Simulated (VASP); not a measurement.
# MnGa₃₁N₃₂: excited state by fixed occupations

MnGa₃₁N₃₂, defect, 64 atoms in the cell. PBE, excited states by fixed occupations; PAW potentials Ga_d, N, Mn_pv (PBE set).

Electron moved: highest filled to lowest empty level of the spin whose levels lie closer, shared evenly among levels of one energy; Spin moment (muB): 4.

## Input

INCAR.step1:
```
SYSTEM = MnGa31N32
  PREC = Normal
  ENCUT = 400
  EDIFF = 1E-6
  NELM = 200
  ALGO = Normal
  ISMEAR = 0
  SIGMA = 0.01
  LREAL = Auto
  LASPH = .TRUE.
  LMAXMIX = 4
  LORBIT = 11
  LWAVE = .TRUE.
  LCHARG = .FALSE.
  GGA = PE
  ISYM = 0
  ISPIN = 2
  MAGMOM = 0.0625 0.0625 0.0625 0.0625 0.0625 0.0625 0.0625 0.0625 0.0625 0.0625 0.0625 0.0625 0.0625 0.0625 0.0625 0.0625 0.0625 0.0625 0.0625 0.0625 0.0625 0.0625 0.0625 0.0625 0.0625 0.0625 0.0625 0.0625 0.0625 0.0625 0.0625 0.0625 0.0625 0.0625 0.0625 0.0625 0.0625 0.0625 0.0625 0.0625 0.0625 0.0625 0.0625 0.0625 0.0625 0.0625 0.0625 0.0625 0.0625 0.0625 0.0625 0.0625 0.0625 0.0625 0.0625 0.0625 0.0625 0.0625 0.0625 0.0625 0.0625 0.0625 0.0625 0.0625
  NBANDS = 312
  IBRION = 2
  NSW = 80
  EDIFFG = -0.01
  NUPDOWN = 4
```

INCAR.step2, as INCAR.step1 but for:
```
- EDIFF = 1E-6
- NELM = 200
- ALGO = Normal
- ISMEAR = 0
- IBRION = 2
- NSW = 80
- EDIFFG = -0.01
- NUPDOWN = 4
+ EDIFF = 1E-5
+ NELM = 250
+ ALGO = Damped
+ ISMEAR = -2
+ ISTART = 1
+ TIME = 0.4
+ LDIAG = .FALSE.
+ FERWE = 289*1 1*0 1*1 21*0
+ FERDO = 286*1 26*0
```

KPOINTS:
```
k-points
0
Gamma
  1 1 1
```

POSCAR.step1:
```
MnGa31N32
1.0
    9.1000000000      0.0000000000      0.0000000000
    0.0000000000      9.1000000000      0.0000000000
    0.0000000000      0.0000000000      9.1000000000
Ga N Mn
31 32 1
Direct
   -0.0024395200      0.2490427800      0.2492618100
    0.2482878600     -0.0019599600      0.2505750600
    0.2491079000      0.2481448600      0.0025328500
    0.0001746700     -0.0003636000      0.5007267900
   -0.0008499300      0.2517222100      0.7482939100
    0.2485474800     -0.0001717300      0.7491392100
    0.2515223500      0.2482192600      0.4991736600
    0.0002344000      0.5005888700      0.0010696000
    0.0003467300      0.7523838900      0.2494492800
    0.2501599700      0.5009050000      0.2496197000
    0.2496439800      0.7494556000     -0.0007421000
   -0.0012742100      0.4993538200      0.4982639800
    0.0003756300      0.7482149100      0.7522189300
    0.2518186000      0.5011663500      0.7497240300
    0.2493117900      0.7512944600      0.5001514700
    0.5005653000     -0.0008362200      0.0011188400
    0.4990752700      0.2500672900      0.2480552000
    0.7492318600      0.0004971900      0.2494550300
    0.7494585400      0.2508107500     -0.0001333900
    0.5013056900     -0.0026996700      0.5005675200
    0.5005000300      0.2482545500      0.7485234500
    0.7509053400     -0.0012241500      0.7492470100
    0.7505981500      0.2495797800      0.5004649600
    0.4989927800      0.5002676900      0.0011269500
    0.5002981200      0.7475406100      0.2506548100
    0.7500055600      0.4989505300      0.2514661100
    0.7480335700      0.7519925000     -0.0007509700
    0.5016637900      0.4998925500      0.4984853700
    0.5000450300      0.7503040200      0.7505336900
    0.7511017500      0.4989590200      0.7504793600
    0.7507467700      0.7496431600      0.4989158500
    0.1238940600      0.1257604200      0.1258145400
    0.1240329200      0.3734750400      0.3762954000
    0.3732401400      0.1251140900      0.3740581800
    0.3730189600      0.3750750800      0.1247310600
    0.1265137300      0.1274242200      0.6247331500
    0.1260606100      0.3760818900      0.8743663700
    0.3739906100      0.1267001900      0.8745391500
    0.3749105100      0.3746202000      0.6247928400
    0.1242779000      0.6257572300      0.1263120000
    0.1245303200      0.8734290300      0.3749937900
    0.3733116800      0.6242390000      0.3762842600
    0.3774767600      0.8753496500      0.1237734800
    0.1257914400      0.6224816900      0.6241787200
    0.1266042800      0.8757532200      0.8734288500
    0.3731194900      0.6258735700      0.8748863500
    0.3742893200      0.8753893400      0.6243105300
    0.6228369800      0.1258225400      0.1242297800
    0.6238414900      0.3734802200      0.3752117300
    0.8740583100      0.1256209900      0.3746460900
    0.8761201500      0.3745159700      0.1242236000
    0.6227850100      0.1237372200      0.6257260900
    0.6282793600      0.3735700600      0.8738041500
    0.8753082200      0.1254607000      0.8741986200
    0.8750250200      0.3731812700      0.6246134000
    0.6259239800      0.6267259700      0.1247560700
    0.6246559200      0.8754341600      0.3761498700
    0.8754722700      0.6241188100      0.3753296100
    0.8759979600      0.8741606300      0.1234793600
    0.6254968600      0.6253406400      0.6259971500
    0.6250375800      0.8742363100      0.8744632300
    0.8738165300      0.6239064600      0.8743281800
    0.8744134800      0.8761603100      0.6236015000
   -0.0001094300     -0.0007008500      0.0015700400
```

Commands (each step's output is kept before the next begins):
```
cat potpaw_PBE.64/Ga_d/POTCAR potpaw_PBE.64/N/POTCAR potpaw_PBE.64/Mn_pv/POTCAR > POTCAR
cp INCAR.step1 INCAR
cp POSCAR.step1 POSCAR
mpirun -np 4 vasp_gam > vasp.out
cp CONTCAR POSCAR
cp INCAR.step2 INCAR
mpirun -np 4 vasp_gam > vasp.out
```

## Result

- Vertical excitation (eV): 0.22

Limits: The levels moved can belong to the host crystal rather than to the defect; other total spins weren't compared; the defect repeats every 9.1 Å, so neighbours still act on it.

VASP 6.6.1 took 842 s on 4 cores (Intel Xeon 6975P-C (Granite Rapids)), a shared host.
